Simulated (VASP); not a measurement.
# NaI (P4/nmm) in VASP: single point with PBEsol

Aim: the single point of NaI with PBEsol.

All numbers are computed with VASP 6.6.1; they aren't measurements. Logs are shortened: lines on timing, memory, paths and dates and some standing lists are left out, and cuts for length are marked.

## (1) The cell of the first run

It takes space group P4/nmm (No. 129, tetragonal). Conventional cell: a = 5.639 Å, b = 5.639 Å, c = 3.988 Å, α = 90.00°, β = 90.00°, γ = 90.00°. Na (site symmetry -4m2) has 8 I at 3.33 to 3.58 Å and 6 Na at 3.99 Å within 4.4 Å. Within 4.4 Å of I (site symmetry 4mm) lie 8 Na at 3.33 to 3.58 Å and 6 I at 3.99 to 4.01 Å.

## (2) Single point, PBEsol (atoms displaced along a vibrational mode)

The input, INCAR:

```
SYSTEM = NaI
ALGO = Normal
EDIFF = 1E-7
ENCUT = 520
GGA = PS
ISIF = 2
ISMEAR = 0
LASPH = .True.
LCHARG = .False.
LREAL = .False.
LWAVE = .False.
NBANDS = 22
NELM = 60
PREC = Accurate
SIGMA = 0.02
```

The input, KPOINTS:

```
k-points
0
Gamma
  6 6 6
  0 0 0
```

The input, POSCAR:

```
NaI
1.0
   -3.9875602720      0.0000000000      0.0000000000
    0.0000000000     -3.9875602720     -3.9875602720
    0.0000000000     -3.9875602720      3.9875602720
Na I
2 2
Direct
    0.0000000000      0.5000000000      0.5000000000
    0.0000000000      0.0000000000      0.0000000000
    0.5551715799      0.0000000000      0.5000000000
    0.4448284201      0.5000000000      0.0000000000
```

Potentials or basis: VASP PAW PBE potentials, release 64 (Na_pv, I).

Run with:

```
$ cat potpaw_PBE.64/Na_pv/POTCAR potpaw_PBE.64/I/POTCAR > POTCAR
$ mpirun -np 1 vasp_std > vasp.out
```

OUTCAR:

```text
SYSTEM = NaI
   EDIFF = 1E-7
   ENCUT = 520
   GGA = PS
   ISIF = 2
   ISMEAR = 0
   LASPH = .True.
   LREAL = .False.
   NELM = 60
   PREC = Accurate

 ion  position               nearest neighbor table
   1  0.000  0.500  0.500-
   2  0.000  0.000  0.000-
   3  0.555  0.000  0.500-
   4  0.445  0.500  0.000-

  LATTYP: Found a simple tetragonal cell.
 ALAT       =     5.6392618174
 C/A-ratio  =     0.7071067812

  Lattice vectors:

 A1 = (   0.0000000000,  -3.9875602720,  -3.9875602720)
 A2 = (   0.0000000000,  -3.9875602720,   3.9875602720)
 A3 = (  -3.9875602720,   0.0000000000,   0.0000000000)

Analysis of symmetry for initial positions (statically):
=====================================================================
 Subroutine PRICEL returns:
 Original cell was already a primitive cell.

 Routine SETGRP: Setting up the symmetry group for a
 simple tetragonal supercell.

 Subroutine GETGRP returns: Found 16 space group operations
 (whereof  8 operations were pure point group operations)
 out of a pool of 16 trial point group operations.

The static configuration has the point symmetry D_2d.
 The point group associated with its full space group is D_4h.

Analysis of symmetry for dynamics (positions and initial velocities):
=====================================================================
 Subroutine PRICEL returns:
 Original cell was already a primitive cell.

 Routine SETGRP: Setting up the symmetry group for a
 simple tetragonal supercell.

 Subroutine GETGRP returns: Found 16 space group operations
 (whereof  8 operations were pure point group operations)
 out of a pool of 16 trial point group operations.

The dynamic configuration has the point symmetry D_2d.
 The point group associated with its full space group is D_4h.

 Subroutine INISYM returns: Found 16 space group operations
 (whereof  8 operations are pure point group operations),
 and found     1 'primitive' translations

----------------------------------------------------------------------------------------

                                     Primitive cell

  volume of cell :     126.8095

  direct lattice vectors                    reciprocal lattice vectors
    -3.987560272  0.000000000  0.000000000    -0.250779908  0.000000000  0.000000000
     0.000000000 -3.987560272 -3.987560272     0.000000000 -0.125389954 -0.125389954
     0.000000000 -3.987560272  3.987560272     0.000000000 -0.125389954  0.125389954

  length of vectors
     3.987560272  5.639261817  5.639261817     0.250779908  0.177328174  0.177328174

  position of ions in fractional coordinates (direct lattice)
     0.000000000  0.500000000  0.500000000
     0.000000000  0.000000000  0.000000000
     0.555171580  0.000000000  0.500000000
     0.444828420  0.500000000  0.000000000

  ion indices of the primitive-cell ions
   primitive index   ion index
                 1           1
                 2           2
                 3           3
                 4           4

----------------------------------------------------------------------------------------

 KPOINTS: k-points

Automatic generation of k-mesh.
 Grid dimensions read from file:
 generate k-points for:    6    6    6

 Generating k-lattice:

  Cartesian coordinates                     Fractional coordinates (reciprocal lattice)
    -0.041796651  0.000000000  0.000000000     0.166666667  0.000000000  0.000000000
     0.000000000 -0.020898326 -0.020898326     0.000000000  0.166666667  0.000000000
     0.000000000 -0.020898326  0.020898326     0.000000000  0.000000000  0.166666667

  Length of vectors
     0.041796651  0.029554696  0.029554696

  Shift w.r.t. Gamma in fractional coordinates (k-lattice)
     0.000000000  0.000000000  0.000000000

 Subroutine IBZKPT returns following result:
 ===========================================

 Found     40 irreducible k-points:

 Following reciprocal coordinates:
            Coordinates               Weight
  0.000000  0.000000  0.000000      1.000000
  0.166667  0.000000  0.000000      2.000000
  0.333333  0.000000  0.000000      2.000000
  0.500000  0.000000  0.000000      1.000000
  0.000000  0.166667  0.000000      4.000000
  0.166667  0.166667  0.000000      8.000000
[... 16 lines left out ...]
  0.333333  0.333333  0.166667     16.000000
  0.500000  0.333333  0.166667      8.000000
 [... further k-points ...]
   k-points           NKPTS =     40   k-points in BZ     NKDIM =     40   number of bands    NBANDS=     22
   number of dos      NEDOS =    301   number of ions     NIONS =      4
   total plane-waves  NPLWV =  52920
   dimension x,y,z NGX =    30 NGY =   42 NGZ =   42
   dimension x,y,z NGXF=    60 NGYF=   84 NGZF=   84
   ions per type =               2   2
   NGX,Y,Z   is equivalent  to a cutoff of  12.51, 12.38, 12.38 a.u.
   NGXF,Y,Z  is equivalent  to a cutoff of  25.01, 24.76, 24.76 a.u.
 SYSTEM =  NaI
   PREC   = accura    normal or accurate (medium, high low for compatibility)
   ISTART =      0    job   : 0-new  1-cont  2-samecut
   ICHARG =      2    charge: 1-file 2-atom 10-const
   ISPIN  =      1    spin polarized calculation?
   LNONCOLLINEAR =      F non collinear calculations
   LSORBIT =      F    spin-orbit coupling
   LASPH  =      T    aspherical Exc in radial PAW
   ENCUT  =  520.0 eV  38.22 Ry    6.18 a.u.   7.41 10.49 10.49*2*pi/ulx,y,z
   NELM   =     60;   NELMIN=  2; NELMDL= -5     # of ELM steps
   EDIFF  = 0.1E-06   stopping-criterion for ELM
   LREAL  =      F    real-space projection
   EDIFFG = 0.1E-05   stopping-criterion for IOM
   NSW    =      0    number of steps for IOM
   IBRION =     -1    ionic relax: 0-MD 1-quasi-New 2-CG
   NFREE  =      0    steps in history (QN), initial steepest desc. (CG)
   ISIF   =      2    stress and relaxation
   ISYM   =      2    0-nonsym 1-usesym 2-fastsym
   POTIM  = 0.5000    time-step for ionic-motion
   TEBEG  =    0.0;   TEEND  =   0.0 temperature during run
   PSTRESS=    0.0 pullay stress
   NELECT =      28.0000    total number of electrons
   NUPDOWN=      -1.0000    fix difference up-down
   EMIN   =  10.00;   EMAX   =-10.00  energy-range for DOS
   EFERMI =   0.00;   METHOD = LEGACY
   ISMEAR =     0;   SIGMA  =   0.02  broadening in eV -4-tet -1-fermi 0-gaus
   EFERMI_NEDOS =   21; number of points for ismear=-14 and -15
   IALGO  =     38    algorithm
   IMIX   =      4    mixing-type and parameters
     AMIX     =   0.40;   BMIX     =  1.00
     AMIX_MAG =   1.60;   BMIX_MAG =  1.00
  volume/ion in A,a.u.               =      31.70       213.94
  Fermi-wavevector in a.u.,A,eV,Ry     =   0.989487  1.869860 13.321263  0.979085
  Thomas-Fermi vector in A             =   2.121090
   LORBIT       =      0    0 simple, 1 ext, 2 COOP (PROOUT), +10 PAW based schemes
   GGA     = PS    functional components
   LHFCALC =     F    Hartree Fock is set to
   AEXX    =    0.0000 exact exchange contribution
   IVDW    =     0    specifies the selected vdW correction
   LEPSILON=     F    determine dielectric tensor
   LRPA    =     F    only Hartree local field effects (RPA)
 non-spin polarized calculation
 Gauss-broadening in eV      SIGMA  =   0.02
  energy-cutoff  :      520.00
  volume of cell :      126.81
 maximum number of plane-waves:      3443
 NGX is ok and might be reduce to    30
   NGX = 15   NGY = 21   NGZ = 21

 number of electron      27.9999958 magnetization

 Free energy of the ion-electron system (eV)
  ---------------------------------------------------
  ext. energy  EPLUGINS =         0.00000000
  ---------------------------------------------------
  free energy    TOTEN  =       -10.84397528 eV

  energy without entropy =      -10.84397528  energy(sigma->0) =      -10.84397528

 E-fermi :   2.1504     XC(G=0):  -8.1504

 val. band max:        2.0686118624   @ k =   0.0000   0.0000   0.0000
 cond. band min:       4.4808476211   @ k =   0.0000   0.0000   0.0000
 fundamental gap:      2.4122357587
 Fermi energy:         2.1503581804

 k-point     1 :       0.0000    0.0000    0.0000
  band No.  band energies     occupation
      1     -21.2629      2.00000
      2     -21.2629      2.00000
      3     -21.2590      2.00000
      4     -21.2572      2.00000
      5     -21.2542      2.00000
      6     -21.2542      2.00000
[... 14 lines left out ...]
     21      10.5177      0.00000
     22      11.1424      0.00000

 k-point     2 :       0.1667    0.0000    0.0000
  band No.  band energies     occupation
      1     -21.2626      2.00000
      2     -21.2626      2.00000
      3     -21.2616      2.00000
      4     -21.2594      2.00000
      5     -21.2540      2.00000
      6     -21.2540      2.00000
[... 14 lines left out ...]
     21      10.1079      0.00000
     22      11.7200      0.00000

 k-point     3 :       0.3333    0.0000    0.0000
  band No.  band energies     occupation
      1     -21.2667      2.00000
      2     -21.2639      2.00000
      3     -21.2619      2.00000
      4     -21.2619      2.00000
      5     -21.2535      2.00000
      6     -21.2535      2.00000
[... 14 lines left out ...]
     21       9.7754      0.00000
     22      10.4803      0.00000

 k-point     4 :       0.5000    0.0000    0.0000
  band No.  band energies     occupation
      1     -21.2692      2.00000
      2     -21.2662      2.00000
      3     -21.2616      2.00000
      4     -21.2616      2.00000
      5     -21.2533      2.00000
      6     -21.2533      2.00000
[... 14 lines left out ...]
     21       9.1580      0.00000
     22       9.9502      0.00000

 k-point     5 :       0.0000    0.1667    0.0000
  band No.  band energies     occupation
      1     -21.2624      2.00000
      2     -21.2623      2.00000
      3     -21.2588      2.00000
      4     -21.2573      2.00000
      5     -21.2549      2.00000
      6     -21.2548      2.00000
[... 14 lines left out ...]
     21      10.6837      0.00000
     22      11.1047      0.00000

 k-point     6 :       0.1667    0.1667    0.0000
  band No.  band energies     occupation
      1     -21.2621      2.00000
      2     -21.2620      2.00000
      3     -21.2614      2.00000
      4     -21.2595      2.00000
      5     -21.2547      2.00000
      6     -21.2546      2.00000
[... 14 lines left out ...]
     21      10.0876      0.00000
     22      11.2095      0.00000

 k-point     7 :       0.3333    0.1667    0.0000
  band No.  band energies     occupation
      1     -21.2665      2.00000
      2     -21.2641      2.00000
      3     -21.2614      2.00000
      4     -21.2613      2.00000
      5     -21.2542      2.00000
      6     -21.2541      2.00000
[... 324 lines left out ...]
      6     -21.2531      2.00000
[... 14 lines left out ...]
     21       9.8053      0.00000
     22      10.0004      0.00000

 k-point    21 :       0.0000    0.3333    0.1667
  band No.  band energies     occupation
      1     -21.2631      2.00000
      2     -21.2594      2.00000
      3     -21.2584      2.00000
      4     -21.2582      2.00000
      5     -21.2576      2.00000
      6     -21.2544      2.00000
[... 14 lines left out ...]
     21      10.3676      0.00000
     22      10.6030      0.00000

 k-point    22 :       0.1667    0.3333    0.1667
  band No.  band energies     occupation
      1     -21.2628      2.00000
      2     -21.2609      2.00000
      3     -21.2600      2.00000
      4     -21.2590      2.00000
      5     -21.2579      2.00000
      6     -21.2542      2.00000
[... 14 lines left out ...]
     21      10.0719      0.00000
     22      10.7528      0.00000

 k-point    23 :       0.3333    0.3333    0.1667
  band No.  band energies     occupation
      1     -21.2658      2.00000
      2     -21.2646      2.00000
      3     -21.2620      2.00000
      4     -21.2584      2.00000
      5     -21.2574      2.00000
      6     -21.2537      2.00000
[... 14 lines left out ...]
     21      10.5281      0.00000
     22      11.1587      0.00000

 k-point    24 :       0.5000    0.3333    0.1667
  band No.  band energies     occupation
      1     -21.2683      2.00000
      2     -21.2669      2.00000
      3     -21.2617      2.00000
      4     -21.2581      2.00000
      5     -21.2571      2.00000
      6     -21.2535      2.00000
[... 14 lines left out ...]
     21      10.7504      0.00000
     22      10.8858      0.00000

 [... further k-points ...]

------------------------ aborting loop because EDIFF is reached ----------------------------------------

  FORCE on cell =-STRESS in cart. coord.  units (eV):
  Direction    XX          YY          ZZ          XY          YZ          ZX
  --------------------------------------------------------------------------------------
  -------------------------------------------------------------------------------------
  Total        0.3779819     -0.1581633     -0.1581633      0.0000000      0.0000000      0.0000000
  in kB        4.7756207     -1.9983178     -1.9983178      0.0000000      0.0000000      0.0000000
  external PRESSURE =       0.2596617 kB  Pullay stress =       0.0000000 kB

 VOLUME and BASIS-vectors are now :
 -----------------------------------------------------------------------------
  energy-cutoff  :      520.00
  volume of cell :      126.81
      direct lattice vectors                 reciprocal lattice vectors
    -3.987560272  0.000000000  0.000000000    -0.250779908  0.000000000  0.000000000
     0.000000000 -3.987560272 -3.987560272     0.000000000 -0.125389954 -0.125389954
     0.000000000 -3.987560272  3.987560272     0.000000000 -0.125389954  0.125389954

 POSITION                                       TOTAL-FORCE (eV/Angst)
 -----------------------------------------------------------------------------------
      0.00000     -3.98756      0.00000        -0.000000      0.000000      0.000000
      0.00000      0.00000      0.00000        -0.000000      0.000000      0.000000
     -2.21378     -1.99378      1.99378        -0.195191      0.000000      0.000000
     -1.77378     -1.99378     -1.99378         0.195191     -0.000000     -0.000000
 -----------------------------------------------------------------------------------
    total drift:                                0.000000     -0.000000     -0.000000

  FREE ENERGIE OF THE ION-ELECTRON SYSTEM (eV)
  ---------------------------------------------------
  free  energy   TOTEN  =       -10.8439752840 eV

  energy  without entropy=      -10.8439752840  energy(sigma->0) =      -10.84397528
```

Run time: 2.5 min. Hardware: 1 thread of AMD EPYC 7R43 (Zen 3), shared host; peak memory 0.23 GiB.

Results:

```
Free energy            : -10.8440 eV
Pressure               : 0.0 GPa
Largest force          : 0.195 eV/Å
Band gap on the k mesh : 2.41 eV
```

Forces on the atoms (eV/Å):
```
Na   0.000  0.000  0.000
Na   0.000  0.000  0.000
I   -0.195  0.000  0.000
I    0.195  0.000  0.000
```

Caveat: the cell differs from its parent crystal (atoms displaced along a vibrational mode); the PAW data sets were made with another functional, which shifts forces and pressure a little; spin-orbit coupling is left out, which moves the levels of the heavy elements. A k mesh can miss the band edges.
